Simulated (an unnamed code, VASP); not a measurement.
# Cross-check of SnO2 between VASP and the unnamed code, part 2 of 2

Aim: how closely do two programs agree when they are given the same cell, functional and k mesh? Of the first pair: The structure shown is the end of the unnamed-code relaxation below.

VASP 6.6.1 and the unnamed code.

So far. Step 3 (VASP: single point, LDA, relaxed cell, pair 1): The run ends at a pressure of 0.12 GPa, with forces up to 0.054 eV/Å.

## Step 5: unnamed code: relaxation, LDA

Level of this step: the unnamed code beside VASP: Kohn-Sham DFT, plane waves, LDA (unnamed code).

The two programs are compared at the cell with which this relaxation starts, whose forces are those of its first step.

The structure compared here is the start of the unnamed-code relaxation; VASP solves that cell, so the two are compared at the walk's first step.

File input.yaml:

```yaml
crystal:
  lattice:
    - [3.32, 0.0, 0.0]
    - [-1.66, 2.8752, 0.0]
    - [0.0, 0.0, 20.0]
  atoms:
    - { symbol: Sn, position: [0.0, 0.0, 0.5] }
    - { symbol: O, position: [0.333333, 0.666667, 0.55635] }
    - { symbol: O, position: [0.666667, 0.333333, 0.44365] }
  periodic: [true, true, false]
kpoints:
  mp_grid: { grid: [9, 9, 1] }
hamiltonian:
  xc: lda
scf:
  occupations: { method: gaussian, width: 0.1 }
output:
  forces: true
  stress: true
  eigenvalues: true
relax:
  adjacent_minimum: "off"
  f_tol: 0.05
  max_steps: 80
  cell: { stress_2d_tol: 0.02 }
```

Launch:

```sh
dft run input.yaml --threads 8 --pin off --max-ram 14336MiB --backend cpu --events-out ev --progress --plain --runs-dir out
```

Numbers of over 12 decimals in the logs are rounded to 6 here.

Output:

```text
[...]
--- Band table (eV; the first three rows and the last of 12) ---
[...]
--- Relaxed structure (7 steps of the walk, 7 accepted, 2 SCFs on fresh bases) ---
[...]
cell:  # Å, volume = 246.4660 Å³
    - [3.170725, 0.0, 0]
    - [-1.585362, 2.745928, 0]
    - [0, 0, 28.308]
  atoms:
    - { symbol: Sn, position: [0, 0, 0.353257] }
    - { symbol: O, position: [0.333333, 0.666667, 0.388239] }
    - { symbol: O, position: [0.666667, 0.333333, 0.318275] }
[key lines of the parts left out:]
SCF converged after 6 iterations
Free energy (F): -6989.457553 eV
Fermi energy:    -7.228383 eV
P = ½ c Tr σ = -0.0085 N/m
```

It took 5.9 s on 8 threads of Arm Neoverse V2, shared host; peak memory 0.6 GiB.

## Step 6: VASP: single point, LDA, start cell, pair 2

The same cell, functional (in two slightly different forms), mesh and smearing now go to VASP, with its own data sets.

File INCAR:

```
SYSTEM = SnO2
PREC = Accurate
ENCUT = 520
EDIFF = 1E-06
NELM = 120
ISMEAR = 0
SIGMA = 0.1
LREAL = .FALSE.
ALGO = Normal
GGA = PW92
NBANDS = 19
LORBIT = 11
LWAVE = .FALSE.
LCHARG = .FALSE.
ISIF = 2
LDIPOL = .TRUE.
IDIPOL = 3
DIPOL = 0.5 0.5 0.353
LVHAR = .TRUE.
LASPH = .TRUE.
GGA_COMPAT = .FALSE.
EFERMI = MIDGAP
NELMDL = -8
```

File POSCAR:

```
SnO2
1.0
    3.3199970000      0.0000000000      0.0000000000
   -1.6599990000      2.8752020000      0.0000000000
    0.0000000000      0.0000000000     28.3080000000
Sn O
1 2
Direct
    0.0000000000      0.0000000000      0.3532570298
    0.3333333333      0.6666666667      0.3930690971
    0.6666666667      0.3333333333      0.3134449626
```

File KPOINTS:

```
Automatic mesh
0
Gamma
9 9 1
0 0 0
```

PAW data sets: Sn_d and O (LDA family, release 64).

Launch:

```sh
mpirun -np 1 vasp_std
```

Output:

```text
[banner, memory and clock lines left out]
running    1 mpi-ranks, on    1 nodes
[...]
[... a notice as in an earlier step ...]

 LDA part: xc-table for (Slater(with rela. corr.)+PW92), standard interpolation
 POSCAR, INCAR and KPOINTS ok, starting setup
[...]
entering main loop
       N       E                     dE             d eps       ncg     rms          rms(c)
DAV:   1     0.224070433538E+03    0.22407E+03   -0.11548E+04   544   0.110E+03
DAV:   2     0.134249808562E+02   -0.21065E+03   -0.20397E+03   623   0.264E+02
DAV:   3    -0.214485250419E+02   -0.34874E+02   -0.34707E+02   550   0.127E+02
DAV:   4    -0.224640706815E+02   -0.10155E+01   -0.10147E+01   609   0.265E+01
[...]
DAV:  20    -0.197703733622E+02   -0.29497E-05   -0.89250E-08   494   0.161E-03    0.282E-04
DAV:  21    -0.197703745033E+02   -0.11410E-05   -0.20885E-08   468   0.105E-03    0.177E-04
DAV:  22    -0.197703750857E+02   -0.58244E-06   -0.15699E-08   474   0.583E-04
   1 F= -.19770375E+02 E0= -.19770375E+02  d E =-.940038E-44
```

Parts of OUTCAR (step 6):

```text
  Total       -6.5317843     -6.5317854     -5.0241197      0.0000011      0.0000000     -0.0000000
  in kB      -38.7281877    -38.7281947    -29.7889586      0.0000067      0.0000000     -0.0000000
  external PRESSURE =     -35.7484470 kB  Pullay stress =       0.0000000 kB

 POSITION                                       TOTAL-FORCE (eV/Angst)
 -----------------------------------------------------------------------------------
      0.00000      0.00000     10.00000         0.000000      0.000000      0.000000
     -0.00000      1.91680     11.12700        -0.000000      0.000000     -2.205417
      1.66000      0.95840      8.87300         0.000000     -0.000000      2.205417
 -----------------------------------------------------------------------------------
    total drift:                               -0.000000      0.000000      0.000001

  FREE ENERGIE OF THE ION-ELECTRON SYSTEM (eV)
  ---------------------------------------------------
  free  energy   TOTEN  =       -19.7703750857 eV

  energy  without entropy=      -19.7703750857  energy(sigma->0) =      -19.77037509

[... 1 part as in an earlier step ...]

[... 2 further parts left out ...]
[key lines of the parts left out:]
E-fermi :  -6.0091
```

The run ends at a pressure of -3.57 GPa, with forces up to 2.2 eV/Å.

## Step 7: Comparison

What differs besides the data sets and the points named for the pairs above, as far as they apply: the unnamed code takes its cutoff from its data sets, VASP runs at 520 eV. Total energies have different zeros and are not compared.

Forces (eV/Å; atoms numbered as in POSCAR):

```csv
atom,"unnamed code x, y, z","VASP x, y, z"
Sn1,"0.000, 0.000, 0.000","0.000, 0.000, 0.000"
O2,"0.000, 0.000, -2.240","0.000, 0.000, -2.205"
O3,"0.000, 0.000, 2.240","0.000, 0.000, 2.205"
```

The forces differ by 16 meV/Å r.m.s., which is 1.6 % of the r.m.s. force of 1.040 eV/Å (both taken over all components). Where the cell holds vacuum, a pressure given here is an average over it and none of the material.

## Step 8: unnamed code: relaxation, LDA

This run makes the geometry at which the two programs are then compared.

The structure compared here is the end of the unnamed-code relaxation.

This is the run of step 5 again, met here at its other cell.

## Step 9: VASP: single point, LDA, relaxed cell, pair 3

The same cell, functional (in two slightly different forms), mesh and smearing now go to VASP, with its own data sets.

INCAR is that of step 6.

File POSCAR:

```
SnO2
1.0
    3.1707249969      0.0000000000      0.0000000000
   -1.5853624985      2.7459283957      0.0000000000
    0.0000000000      0.0000000000     28.3080000000
Sn O
1 2
Direct
    0.0000000000      0.0000000000      0.3532570298
    0.3333333333      0.6666666667      0.3882387360
    0.6666666667      0.3333333333      0.3182753236
```

KPOINTS is that of step 6.

Launch:

```sh
mpirun -np 1 vasp_std
```

Output:

```text
[... set-up lines as in an earlier step ...]
 entering main loop
       N       E                     dE             d eps       ncg     rms          rms(c)
DAV:   1     0.243959509298E+03    0.24396E+03   -0.11736E+04   512   0.113E+03
DAV:   2     0.136611482663E+02   -0.23030E+03   -0.22063E+03   618   0.278E+02
[... 22 cycles as in an earlier step ...]
   1 F= -.20418017E+02 E0= -.20418017E+02  d E =-.333598E-92
```

Parts of OUTCAR (step 9):

```text
[... 6 parts as in an earlier step ...]

[... 1 further part left out ...]
[key lines of the parts left out:]
E-fermi :  -5.2197
```

The run ends at a pressure of 0.12 GPa, with forces up to 0.054 eV/Å.

## Step 10: Differences

Compared:

```
              quantity  unnamed  VASP  difference
gap on the k mesh (eV)   2.881  2.882      -0.001
```

Forces (eV/Å; atoms numbered as in POSCAR):

```
atom      unnamed x, y, z          VASP x, y, z
 Sn1  0.000, 0.000, 0.000   0.000, 0.000, 0.000
  O2  0.000, 0.000, 0.000   0.000, 0.000, 0.054
  O3  0.000, 0.000, 0.000  0.000, 0.000, -0.054
```

The forces differ by 25 meV/Å r.m.s., where the r.m.s. force is 0.000 eV/Å in the unnamed code and 0.025 eV/Å in VASP: the atoms lie near their places of rest in the unnamed code, so a percentage would say little (all taken over all components). A gap on the mesh is an upper bound, since the band edges may lie between its points. Where the cell holds vacuum, a pressure given here is an average over it and none of the material.

## Step 11: Summary of results

```json
{
 "r.m.s. force difference (single point, LDA, relaxed cell, pair 1)": "25 meV/Å",
 "r.m.s. force difference (single point, LDA, start cell, pair 2)": "1.6 % of the r.m.s. force",
 "r.m.s. force difference (single point, LDA, relaxed cell, pair 3)": "25 meV/Å"
}
```

In words: The r.m.s. force difference is 25 meV/Å (single point, LDA, relaxed cell, pair 1), beyond the 12 meV/Å picked in this series as the mark of a large difference. What causes the difference of the single point, LDA, relaxed cell, pair 1 pair stays open here. What causes the difference of the single point, LDA, relaxed cell, pair 3 pair stays open here. Pairs 1 and 3 hold one cell, so they aren't independent. How closely two codes agree says nothing of how well the functional describes the real material.

[Lines on the potential files, build, host, timing and source positions are cut from VASP's logs without a mark.]

[Logs are printed without paths, hosts, clocks, repeated set-up lines and the standing remarks that a program may print on its own settings, such as how far it seeks lower states.]

[Hosts, paths, dates, database ids (printed as entryN), source tags and the programs' standing remarks are cut or masked in the printed files.]

[VASP runs that did not converge can be left out without a line of their own.]
